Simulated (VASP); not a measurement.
Calculation: r2SCAN meta-GGA, VASP's PBE PAW potentials (set 64) (plane waves; VASP).

The input files of a VASP run:

POSCAR:
```
HCl
1
    2.9244767003    -2.4732120609     0.0000000000
    2.9244767003     2.4732120609     0.0000000000
    0.0000000000     0.0000000000     5.1574335176
H Cl
2 2
Direct
  0.9389168225   0.0610831775   0.1754003401
  0.0610831775   0.9389168225   0.6754003401
  0.7552770503   0.2447229497   0.9945996599
  0.2447229497   0.7552770503   0.4945996599
```

**KPOINTS**
```
Automatic
0
Gamma
  7 7 5
0 0 0
```

### INCAR
```
! general
SYSTEM  = HCl
PREC    = Accurate
ENCUT   = 400
LREAL   = .FALSE.
LASPH   = .TRUE.

! electronic loop
EDIFF   = 1E-7
NELM    = 100
ALGO    = Normal
LMIXTAU = .TRUE.

! smearing
ISMEAR  = -5

! functional
METAGGA = R2SCAN

! ions
ISIF    = 2

! output
LWAVE   = .FALSE.
LCHARG  = .FALSE.
LORBIT  = 11
NEDOS   = 601
```

**KPOINTS_OPT**
```
k-points along high-symmetry lines
5
Line-mode
Reciprocal
  0.000000   0.000000   0.000000 ! GAMMA
  0.500000   0.500000   0.000000 ! Y

  0.500000   0.500000   0.000000 ! Y
  0.561875   0.438125   0.000000 ! F_0

  0.438125  -0.438125   0.000000 ! DELTA_0
  0.000000   0.000000   0.000000 ! GAMMA

  0.000000   0.000000   0.000000 ! GAMMA
  0.000000   0.000000  -0.500000 ! Z

  0.000000   0.000000  -0.500000 ! Z
  0.438125  -0.438125  -0.500000 ! B_0

  0.561875   0.438125  -0.500000 ! G_0
  0.500000   0.500000  -0.500000 ! T

  0.500000   0.500000  -0.500000 ! T
  0.500000   0.500000   0.000000 ! Y

  0.000000   0.000000   0.000000 ! GAMMA
  0.500000   0.000000   0.000000 ! S

  0.500000   0.000000   0.000000 ! S
  0.500000   0.000000  -0.500000 ! R

  0.500000   0.000000  -0.500000 ! R
  0.000000   0.000000  -0.500000 ! Z

  0.000000   0.000000  -0.500000 ! Z
  0.500000   0.500000  -0.500000 ! T
```

POTCAR, in this order: H Cl (PBE.64 set). Program: vasp_std.

What VASP printed:

OUTCAR:
```
 ion  position               nearest neighbor table
   1  0.939  0.061  0.175-   3 1.30
   2  0.061  0.939  0.675-   4 1.30
   3  0.755  0.245  0.995-   1 1.30
   4  0.245  0.755  0.495-   2 1.30
  LATTYP: Found a base centered orthorhombic cell.
 ALAT       =     4.9464241218
 B/A-ratio  =     1.1824609570
 C/A-ratio  =     1.0426589776
 Subroutine PRICEL returns:
 Original cell was already a primitive cell.
 Subroutine GETGRP returns: Found  4 space group operations
The static configuration has the point symmetry C_1h.
 The point group associated with its full space group is C_2v.
The dynamic configuration has the point symmetry C_1h.
 Subroutine INISYM returns: Found  4 space group operations
 Subroutine IBZKPT returns following result:
 Found     48 irreducible k-points:

 Following reciprocal coordinates:
            Coordinates               Weight
  0.000000  0.000000  0.000000      1.000000
  0.142857  0.000000  0.000000      4.000000
  0.285714  0.000000  0.000000      4.000000
  0.428571 -0.000000  0.000000      4.000000
  0.142857  0.142857  0.000000      2.000000
  0.285714  0.142857  0.000000      4.000000
  0.428571  0.142857  0.000000      4.000000
 -0.428571  0.142857  0.000000      4.000000
 -0.285714  0.142857  0.000000      4.000000
 -0.142857  0.142857  0.000000      2.000000
  0.285714  0.285714  0.000000      2.000000
  0.428571  0.285714  0.000000      4.000000
 -0.428571  0.285714  0.000000      4.000000
 -0.285714  0.285714  0.000000      2.000000
  0.428571  0.428571  0.000000      2.000000
 -0.428571  0.428571  0.000000      2.000000
  0.000000  0.000000  0.200000      2.000000
  0.142857  0.000000  0.200000      8.000000
  0.285714  0.000000  0.200000      8.000000
...
```

**OSZICAR**
```
       N       E                     dE             d eps       ncg     rms          rms(c)
DAV:   1     0.660735333864E+02    0.66074E+02   -0.59997E+03  1152   0.908E+02
DAV:   2    -0.200659204260E+02   -0.86139E+02   -0.81971E+02  1740   0.186E+02
DAV:   3    -0.253526023837E+02   -0.52867E+01   -0.52699E+01  1448   0.531E+01
DAV:   4    -0.254117909922E+02   -0.59189E-01   -0.59165E-01  1348   0.689E+00
DAV:   5    -0.254129663920E+02   -0.11754E-02   -0.11752E-02  1468   0.937E-01    0.108E+01
DAV:   6    -0.227451135233E+02    0.26679E+01   -0.73239E-01  1196   0.834E+00    0.796E+00
DAV:   7    -0.192731243801E+02    0.34720E+01   -0.11372E+00  1260   0.948E+00    0.224E+00
DAV:   8    -0.212023752075E+02   -0.19293E+01   -0.77067E-01  1172   0.815E+00    0.300E-01
DAV:   9    -0.215795749830E+02   -0.37720E+00   -0.17534E-01  1176   0.398E+00    0.476E-01
DAV:  10    -0.213328168358E+02    0.24676E+00   -0.11228E-01  1224   0.336E+00    0.436E-01
DAV:  11    -0.213084759752E+02    0.24341E-01   -0.94067E-03  1244   0.128E+00    0.864E-02
DAV:  12    -0.213114523493E+02   -0.29764E-02   -0.56402E-03  1184   0.101E+00    0.723E-02
DAV:  13    -0.213005985234E+02    0.10854E-01   -0.13480E-02  1168   0.151E+00    0.663E-02
DAV:  14    -0.213137895059E+02   -0.13191E-01   -0.54236E-03  1164   0.977E-01    0.425E-02
DAV:  15    -0.213143013887E+02   -0.51188E-03   -0.59554E-04  1332   0.323E-01    0.161E-02
DAV:  16    -0.213144497258E+02   -0.14834E-03   -0.11856E-04  1252   0.135E-01    0.416E-03
DAV:  17    -0.213144159087E+02    0.33817E-04   -0.43081E-05  1288   0.845E-02    0.495E-03
DAV:  18    -0.213144618693E+02   -0.45961E-04   -0.39016E-05  1232   0.792E-02    0.214E-03
DAV:  19    -0.213144582331E+02    0.36362E-05   -0.99968E-07  1496   0.118E-02    0.218E-03
DAV:  20    -0.213144652364E+02   -0.70032E-05   -0.22952E-06  1220   0.191E-02    0.776E-04
DAV:  21    -0.213144658092E+02   -0.57286E-06   -0.39611E-07  1364   0.810E-03    0.245E-04
DAV:  22    -0.213144658097E+02   -0.44429E-09   -0.34854E-08   948   0.246E-03
   1 F= -.21314466E+02 E0= -.21314466E+02  d E =0.000000E+00
       N       E                     dE             ncg
       N       E                     dE             ncg
```

OUTCAR:
```
------------------------ aborting loop because EDIFF is reached ----------------------------------------
  FORCE on cell =-STRESS in cart. coord.  units (eV):
  Direction    XX          YY          ZZ          XY          YZ          ZX
  --------------------------------------------------------------------------------------
  Total       -0.0002508      0.0200598      0.0197575      0.0000000      0.0000000      0.0000000
  in kB       -0.0053857      0.4307895      0.4242974      0.0000000      0.0000000      0.0000000
  external PRESSURE =       0.2832337 kB  Pullay stress =       0.0000000 kB
  volume of cell :       74.61
      direct lattice vectors                 reciprocal lattice vectors
     2.924476700 -2.473212061  0.000000000     0.170970759 -0.202166247  0.000000000
     2.924476700  2.473212061  0.000000000     0.170970759  0.202166247  0.000000000
     0.000000000  0.000000000  5.157433518     0.000000000  0.000000000  0.193894889
 POSITION                                       TOTAL-FORCE (eV/Angst)
 -----------------------------------------------------------------------------------
      2.92448     -2.17107      0.90462         0.000000     -0.003205      0.010087
      2.92448      2.17107      3.48333         0.000000      0.003205      0.010087
      2.92448     -1.26271      5.12958         0.000000      0.012096     -0.010087
      2.92448      1.26271      2.55086         0.000000     -0.012096     -0.010087
 -----------------------------------------------------------------------------------
    total drift:                                0.000000     -0.000000     -0.000273
  FREE ENERGIE OF THE ION-ELECTRON SYSTEM (eV)
  ---------------------------------------------------
  free  energy   TOTEN  =       -21.3144658097 eV

  energy  without entropy=      -21.3144658097  energy(sigma->0) =      -21.31446581

 total charge

# of ion       s       p       d       tot
------------------------------------------
    1        0.518   0.054   0.000   0.572
    2        0.518   0.054   0.000   0.572
    3        1.608   3.584   0.000   5.192
    4        1.608   3.584   0.000   5.192
--------------------------------------------------
tot          4.252   7.276   0.000  11.527
```
(Selected blocks of OUTCAR.)

The structure comes from a measured HCl entry (Cmc2_1) of the Crystallography Open Database, whose conditions weren't checked. It was relaxed first, which changed the volume by -6 %.
